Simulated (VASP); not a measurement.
All values below come from PBEsol GGA, VASP's PBE PAW potentials (set 64) (plane waves; VASP 6.6.1).

The input files of a VASP run:

INCAR:
```
# general
SYSTEM  = CdS
PREC    = Accurate
ENCUT   = 500
LREAL   = .FALSE.
LASPH   = .TRUE.

# electronic loop
EDIFF   = 1E-6
NELM    = 100
ALGO    = Normal
LMAXMIX = 4

# smearing
ISMEAR  = 0
SIGMA   = 0.05

# functional
GGA     = PS

# ions
IBRION  = 2
NSW     = 40
ISIF    = 3
EDIFFG  = -0.02
PSTRESS = 50

# output
LWAVE   = .FALSE.
LCHARG  = .FALSE.
```

POSCAR:
```
CdS
1
    4.0341705849     0.0000000000     0.0000000000
   -2.0170852924     3.4936947045    -0.0000000000
    0.0000000000     0.0000000000     6.5836479894
Cd S
2 2
Direct
  0.3333330000   0.6666670000   0.9997832241
  0.6666670000   0.3333330000   0.4997832241
  0.3333330000   0.6666670000   0.3752167759
  0.6666670000   0.3333330000   0.8752167759
```

### KPOINTS
```
Automatic mesh
0
Gamma
6 6 4
0 0 0
```

POTCAR, in this order: Cd S (PBE.64 set). Program: vasp_std.

### Question
Predict the energy per atom (σ→0, without the PV term) and the band gap (on the k-mesh).

### Answer

The energy per atom (σ→0) is -3.383 eV/atom and the band gap (on the k-mesh) comes out as 1.23 eV. The pressure is 4.98 GPa, close to the 5 GPa set by PSTRESS. With PSTRESS set, F and E0 in the last line of OSZICAR include the PV term: they are the enthalpy of the cell, while the energy per atom given here leaves that term out.

**OSZICAR**
```
...
DAV:   8    -0.135336852374E+02    0.14328E-01   -0.17953E-01  1124   0.475E+00    0.656E-01
DAV:   9    -0.135322980923E+02    0.13871E-02   -0.24645E-02  1098   0.226E+00    0.191E-01
DAV:  10    -0.135321246569E+02    0.17344E-03   -0.15434E-03  1068   0.506E-01    0.777E-02
DAV:  11    -0.135321569606E+02   -0.32304E-04   -0.14948E-04  1092   0.866E-02    0.513E-02
DAV:  12    -0.135322053845E+02   -0.48424E-04   -0.66137E-05  1002   0.480E-02    0.347E-02
DAV:  13    -0.135322036417E+02    0.17428E-05   -0.31385E-05  1092   0.340E-02    0.592E-03
DAV:  14    -0.135322042464E+02   -0.60478E-06   -0.22338E-06   944   0.114E-02
   1 F= -.10636426E+02 E0= -.10636426E+02  d E =-.106364E+02
```

The structure was generated: CdS was put into the wurtzite type (P6_3mc), its known phase at ambient pressure. At 5 GPa the stable phase is rocksalt, so wurtzite is metastable here. It was relaxed first under an external pressure of 5 GPa.
